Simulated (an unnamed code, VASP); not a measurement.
**One calculation of HfHF3, two programs**

File INCAR:

```
SYSTEM = HfHF3
  PREC = Accurate
  ENCUT = 600
  EDIFF = 1E-6
  ISMEAR = 0
  SIGMA = 0.1
  LREAL = .False.
  LASPH = .True.
  NELM = 60
  ALGO = Normal
  ISIF = 3
  LWAVE = .False.
  LCHARG = .False.
  GGA = PE
  IBRION = 2
  NSW = 90
  EDIFFG = -0.04
```

Contents of KPOINTS:

```
regular mesh
0
Gamma
  4 4 4
  0 0 0
```

File POSCAR:

```
HfHF3
1.0
    3.7945059100      0.0000000000      0.0000000000
    0.0000000000      3.7945059100      0.0000000000
    0.0000000000      0.0000000000      3.7945059100
Hf H F
1 1 3
Direct
    0.0000000000      0.0000000000      0.0000000000
    0.5000000000      0.5000000000      0.5000000000
    0.5000000000      0.0000000000      0.0000000000
    0.0000000000      0.5000000000      0.0000000000
    0.0000000000      0.0000000000      0.5000000000
```

Input for the unnamed code:

```yaml
crystal:
  lattice:
    - [3.79450591, 0.0, 0.0]
    - [0.0, 3.79450591, 0.0]
    - [0.0, 0.0, 3.79450591]
  atoms:
    - { symbol: Hf, position: [0.0, 0.0, 0.0] }
    - { symbol: H, position: [0.5, 0.5, 0.5] }
    - { symbol: F, position: [0.5, 0.0, 0.0] }
    - { symbol: F, position: [0.0, 0.5, 0.0] }
    - { symbol: F, position: [0.0, 0.0, 0.5] }
basis:
  ecutwfc: 420
kpoints:
  mp_grid: { grid: [4, 4, 4] }
hamiltonian:
  xc: pbe
scf:
  occupations: { method: gaussian, width: 0.1 }
  lower_state_search: "off"
output:
  forces: true
  stress: true
  eigenvalues: true
relax:
  adjacent_minimum: "off"
  f_tol: 0.04
  max_steps: 70
  cell: { stress_tol: 0.4 }
```

Change from the starting cell: species swapped into the MgAgF3 type (Pm-3m, No. 221).

Alike in both runs: task relaxation of cell and atoms; functional PBE; k mesh 4 × 4 × 4; occupations gaussian, width 0.1 eV; no spin polarisation.

```csv
,VASP,unnamed code
version,VASP 6.6.1,unnamed code
potentials or method,"VASP PAW PBE potentials, release 64 (Hf_pv, H, F)","scalar-relativistic, plane waves, PAW"
plane-wave cutoff (eV),600,420
valence electrons in the cell,32,48
```

|  | VASP | unnamed code | unnamed code less VASP |
| --- | --- | --- | --- |
| gap on the k mesh at the Fermi level, each at its own relaxed structure (eV) | none | none | - |
| relaxed volume (Å³/atom) | 13.58 | 13.78 | +0.206 |
| relaxed cell length with the largest relative difference (Å) | 4.079 | 4.100 | +0.0206 |
| energy change over the relaxation (meV/atom) | -284 | -331 | -46.9 |

A gap of «none» marks a metal or a gap that the smearing closes. The two sets of potentials don't hold the same shells in valence.

Caveats: the k mesh is coarse (spacing up to 0.41 Å⁻¹), so the values aren't converged; the volume moved by over 15 % (VASP). The runs have no spin-orbit coupling, so splittings on Hf are missing.

Cost of the runs:

- unnamed code: 14 s of wall time on 1 thread of an Arm Neoverse V1, started by `dft run input.yaml --threads 1 --pin off --max-ram 2560MiB --backend cpu --events-out ev --progress --plain --runs-dir out`.

Each run was timed once on a host shared with other jobs, which can slow it. The unnamed code's time covers its whole relaxation, of 8 steps. The unnamed code was a development build.
